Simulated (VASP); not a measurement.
All values below come from PBE GGA with D3 dispersion (zero damping), VASP's PBE PAW potentials (set 64) (plane waves; VASP).

VASP input:

File KPOINTS:
```
kpoints
0
gamma
 7 7 7
0 0 0
```

**POSCAR**
```
Ag2O
1
    4.8399903641     0.0000000000     0.0000000000
    0.0000000000     4.8399903641     0.0000000000
    0.0000000000     0.0000000000     4.8399903641
Ag O
4 2
Direct
  0.7500000000   0.2500000000   0.7500000000
  0.2500000000   0.7500000000   0.7500000000
  0.7500000000   0.7500000000   0.2500000000
  0.2500000000   0.2500000000   0.2500000000
  0.0000000000   0.0000000000   0.0000000000
  0.5000000000   0.5000000000   0.5000000000
```

### INCAR
```
EDIFF=1E-7
SYSTEM=Ag2O
SIGMA=0.1   # width (eV)
ALGO=Normal
ENCUT=520
LMAXMIX=4
LASPH=.TRUE.
PREC=Accurate
LCHARG=.FALSE.
NELM=100   # most electronic steps
GGA=PE
ISMEAR=1
IVDW=11   # D3, zero damping
LREAL=.FALSE.
ISIF=2   # forces and stress, cell fixed
LWAVE=.FALSE.
```

POTCAR, in this order: Ag O (PBE.64 set). Program: vasp_std.

The run wrote:

OSZICAR:
```
       N       E                     dE             d eps       ncg     rms          rms(c)
DAV:   1     0.389804349436E+03    0.38980E+03   -0.28667E+04  1320   0.162E+03
DAV:   2    -0.182354496256E+01   -0.39163E+03   -0.37986E+03  1459   0.359E+02
DAV:   3    -0.252117549534E+02   -0.23388E+02   -0.23075E+02  1504   0.847E+01
DAV:   4    -0.255380959368E+02   -0.32634E+00   -0.32554E+00  1468   0.108E+01
DAV:   5    -0.255415785524E+02   -0.34826E-02   -0.34803E-02  1494   0.108E+00    0.190E+01
DAV:   6    -0.218458610094E+02    0.36957E+01   -0.25909E+01  1646   0.361E+01    0.114E+01
DAV:   7    -0.214755990539E+02    0.37026E+00   -0.26039E+00  1503   0.129E+01    0.803E+00
DAV:   8    -0.215622144767E+02   -0.86615E-01   -0.14652E+00  1382   0.664E+00    0.370E+00
DAV:   9    -0.214541242382E+02    0.10809E+00   -0.34788E-01  1542   0.362E+00    0.677E-01
DAV:  10    -0.214539300341E+02    0.19420E-03   -0.24716E-02  1375   0.928E-01    0.255E-01
DAV:  11    -0.214538239107E+02    0.10612E-03   -0.72876E-04  1570   0.158E-01    0.141E-01
DAV:  12    -0.214538171206E+02    0.67901E-05   -0.20802E-04  1361   0.927E-02    0.194E-02
DAV:  13    -0.214538136891E+02    0.34314E-05   -0.34788E-05  1997   0.439E-02    0.123E-02
DAV:  14    -0.214538134889E+02    0.20023E-06   -0.34686E-06  1381   0.116E-02    0.566E-03
DAV:  15    -0.214538133655E+02    0.12337E-06   -0.20511E-06  1438   0.767E-03    0.190E-03
DAV:  16    -0.214538133184E+02    0.47107E-07   -0.32757E-07  1171   0.386E-03
   1 F= -.23240558E+02 E0= -.23240741E+02  d E =0.547616E-03
```

File OUTCAR:
```
------------------------ aborting loop because EDIFF is reached ----------------------------------------
 Edisp (eV)   -1.78675
  FORCE on cell =-STRESS in cart. coord.  units (eV):
  Direction    XX          YY          ZZ          XY          YZ          ZX
  --------------------------------------------------------------------------------------
  Total      -1.40198    -1.40198    -1.40198    -0.00000    -0.00000     0.00000
  in kB     -19.81161   -19.81161   -19.81161    -0.00000    -0.00000     0.00000
  external pressure =      -19.81 kB  Pullay stress =        0.00 kB
  volume of cell :      113.38
      direct lattice vectors                 reciprocal lattice vectors
     4.839990364  0.000000000  0.000000000     0.206611982  0.000000000  0.000000000
     0.000000000  4.839990364  0.000000000     0.000000000  0.206611982  0.000000000
     0.000000000  0.000000000  4.839990364     0.000000000  0.000000000  0.206611982
  FREE ENERGIE OF THE ION-ELECTRON SYSTEM (eV)
  ---------------------------------------------------
  free  energy   TOTEN  =       -23.2405584523 eV

  energy  without entropy=      -23.2411060678  energy(sigma->0) =      -23.24074099
```
(Selected blocks of OUTCAR.)

The compound is Ag2O in the cuprite structure. This cell is one point of a volume scan, at 1.03 of the reference volume.
